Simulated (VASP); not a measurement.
```
Li2Se
1.0
    0.00000     2.91812     2.93955
    3.02178     0.00000     2.93955
    3.02178     2.91812     0.00000
Li Se
2 1
Direct
  0.25000   0.25000   0.25000
  0.75000   0.75000   0.75000
  0.98388   0.01612   0.01612
```

The base run (VASP): PBE GGA, plane waves, VASP's PBE PAW potentials (set 64). Run with 520 eV cut-off, 6×6×6 Γ-centred mesh, Gaussian smearing of 0.050 eV, potentials Li_sv Se.

One setting is varied; ΔE counts from the most expensive setting. The base run took about 10 core-seconds. The timings are rough (shared machines, no repeats); factors under 2 mean little.

Pressures at a finite cut-off, here 520 eV, hold a Pulay part, which wasn't tested here.

```json
[
 {"setting": "KPOINTS 3×3×3 Γ-centred mesh", "cost over the base run": "about 1/3", "electronic steps": "13", "ΔE (meV/atom)": "25.8", "pressure (GPa)": "2.12"},
 {"setting": "KPOINTS 4×4×4 Γ-centred mesh", "cost over the base run": "about 1/2", "electronic steps": "13", "ΔE (meV/atom)": "4.1", "pressure (GPa)": "1.82"},
 {"setting": "KPOINTS 5×5×5 Γ-centred mesh", "cost over the base run": "within a factor of 2", "electronic steps": "13", "ΔE (meV/atom)": "0.7", "pressure (GPa)": "1.77"},
 {"setting": "base run", "cost over the base run": "reference", "electronic steps": "13", "ΔE (meV/atom)": "0.1", "pressure (GPa)": "1.76"},
 {"setting": "KPOINTS 7×7×7 Γ-centred mesh", "cost over the base run": "within a factor of 2", "electronic steps": "13", "ΔE (meV/atom)": "0.0", "pressure (GPa)": "1.76"},
 {"setting": "KPOINTS 8×8×8 Γ-centred mesh", "cost over the base run": "within a factor of 2", "electronic steps": "13", "ΔE (meV/atom)": "0.0", "pressure (GPa)": "1.76"},
 {"setting": "KPOINTS 10×10×10 Γ-centred mesh", "cost over the base run": "…", "electronic steps": "13", "ΔE (meV/atom)": "0.0", "pressure (GPa)": "1.75"},
 {"setting": "KPOINTS 12×12×12 Γ-centred mesh", "cost over the base run": "about 5 times", "electronic steps": "13", "ΔE (meV/atom)": "0.0", "pressure (GPa)": "1.76"}
]
```

Task: What belongs in the gap?

Result: 
- KPOINTS 10×10×10 Γ-centred mesh, cost over the base run: about 3 times

Left out are runs that failed, have no time on record or changed the cell.

The compound is Li2Se in the antifluorite structure. The cell was not relaxed at this level, it is distorted from the ideal structure.
